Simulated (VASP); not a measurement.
These are PBE GGA, VASP's PBE PAW potentials (set 64) (plane waves; VASP) values and carry that method's errors.

VASP input:

### KPOINTS
```
Automatic mesh
0
Gamma
5 5 5
0 0 0
```

**INCAR**
```
# general
SYSTEM = K2S
PREC   = Accurate
ENCUT  = 400
LREAL  = .FALSE.
LASPH  = .TRUE.
NELECT = 24.5

# electronic loop
EDIFF  = 1E-6
NELM   = 100
ALGO   = Normal

# smearing
ISMEAR = 0
SIGMA  = 0.05

# functional
GGA    = PE

# ions
ISIF   = 2

# output
LWAVE  = .FALSE.
LCHARG = .FALSE.
```

File POSCAR:
```
K2S
1
    0.0000000000     3.7050000000     3.7050000000
    3.7050000000     0.0000000000     3.7050000000
    3.7050000000     3.7050000000     0.0000000000
K S
2 1
Direct
  0.2500000000   0.2500000000   0.2500000000
  0.7500000000   0.7500000000   0.7500000000
  0.0000000000   0.0000000000   0.0000000000
```

POTCAR, in this order: K_sv S (PBE.64 set). Program: vasp_std.

The run wrote:

File OSZICAR:
```
       N       E                     dE             d eps       ncg     rms          rms(c)
DAV:   1     0.143732396108E+03    0.14373E+03   -0.10134E+04   320   0.107E+03
DAV:   2     0.343476454638E+01   -0.14030E+03   -0.13928E+03   352   0.315E+02
DAV:   3    -0.923128459649E+01   -0.12666E+02   -0.12637E+02   600   0.699E+01
DAV:   4    -0.956524706408E+01   -0.33396E+00   -0.31940E+00   432   0.101E+01
DAV:   5    -0.957542561196E+01   -0.10179E-01   -0.10171E-01   520   0.138E+00    0.648E+00
DAV:   6    -0.813297933716E+01    0.14424E+01   -0.49355E+00   336   0.896E+00    0.546E+00
DAV:   7    -0.808498757339E+01    0.47992E-01   -0.83790E-01   392   0.365E+00    0.403E+00
DAV:   8    -0.808171998873E+01    0.32676E-02   -0.12491E-01   424   0.172E+00    0.492E-01
DAV:   9    -0.807833561640E+01    0.33844E-02   -0.25329E-02   448   0.590E-01    0.356E-01
DAV:  10    -0.807902805058E+01   -0.69243E-03   -0.17817E-03   424   0.251E-01    0.598E-02
DAV:  11    -0.807904961486E+01   -0.21564E-04   -0.88642E-05   504   0.465E-02    0.196E-02
DAV:  12    -0.807905159437E+01   -0.19795E-05   -0.13579E-05   392   0.214E-02    0.665E-03
DAV:  13    -0.807905162734E+01   -0.32978E-07   -0.85297E-07   280   0.687E-03
   1 F= -.80790516E+01 E0= -.80781759E+01  d E =-.175137E-02
```

OUTCAR:
```
------------------------ aborting loop because EDIFF is reached ----------------------------------------
  FORCE on cell =-STRESS in cart. coord.  units (eV):
  Direction    XX          YY          ZZ          XY          YZ          ZX
  --------------------------------------------------------------------------------------
  Total        2.7788473      2.7788473      2.7788473     -0.0000000     -0.0000000      0.0000000
  in kB       43.7704116     43.7704116     43.7704116     -0.0000000     -0.0000000      0.0000000
  external PRESSURE =      43.7704116 kB  Pullay stress =       0.0000000 kB
  volume of cell :      101.72
      direct lattice vectors                 reciprocal lattice vectors
     0.000000000  3.705000000  3.705000000    -0.134952767  0.134952767  0.134952767
     3.705000000  0.000000000  3.705000000     0.134952767 -0.134952767  0.134952767
     3.705000000  3.705000000  0.000000000     0.134952767  0.134952767 -0.134952767
  FREE ENERGIE OF THE ION-ELECTRON SYSTEM (eV)
  ---------------------------------------------------
  free  energy   TOTEN  =        -8.0790516273 eV

  energy  without entropy=       -8.0773002560  energy(sigma->0) =       -8.07817594
```
(Selected blocks of OUTCAR.)

The cell is charged, with a uniform compensating background.

The compound is K2S in the antifluorite structure. The cell was not relaxed at this level. The run is one of a series of settings (NELECT = 24.5 against the base run), some of them coarse on purpose.
